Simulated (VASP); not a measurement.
The cell holds one Pb (fcc) (110) slab, with vacuum along c, ions free to move until forces fall under 0.03 eV/Å, no reconstruction beyond this cell, dipole correction on.

Here is the system:

```yaml
crystal:
  lattice:
    - [3.55613, 0.00000, 0.00000]
    - [0.00000, 5.02913, 0.00000]
    - [0.00000, 0.00000, 25.90819]
  atoms:
    - { symbol: Pb, position: [0.00000, 0.00000, 0.33810] }
    - { symbol: Pb, position: [0.50000, 0.50000, 0.39293] }
    - { symbol: Pb, position: [0.00000, 0.00000, 0.46969] }
    - { symbol: Pb, position: [0.50000, 0.50000, 0.53031] }
    - { symbol: Pb, position: [0.00000, 0.00000, 0.60707] }
    - { symbol: Pb, position: [0.50000, 0.50000, 0.66190] }
```

These are PBE GGA, VASP's PBE PAW potentials (set 64) (plane waves; VASP) values and carry that method's errors. Numerical set-up: 400 eV cut-off, 8×6×1 Γ-centred mesh, first-order Methfessel-Paxton smearing of 0.10 eV, potentials Pb_d.

Slab and bulk use different k-meshes, so the surface energy is good to a few per cent at best. Unless said otherwise, spin-orbit coupling is left out, though it shifts the bands of the heavy elements here.

Problem. Predict its surface energy, work function, band gap (on the k-mesh).

Solution. 
```
Quantity                                                    Result
------------------------  ----------------------------------------
surface energy                                           0.36 J/m²
work function                                              3.66 eV
band gap (on the k-mesh)  none (metal, semimetal or under 0.01 eV)
```

The cell is a thin slab with vacuum, built from Pb (fcc): (110) face.
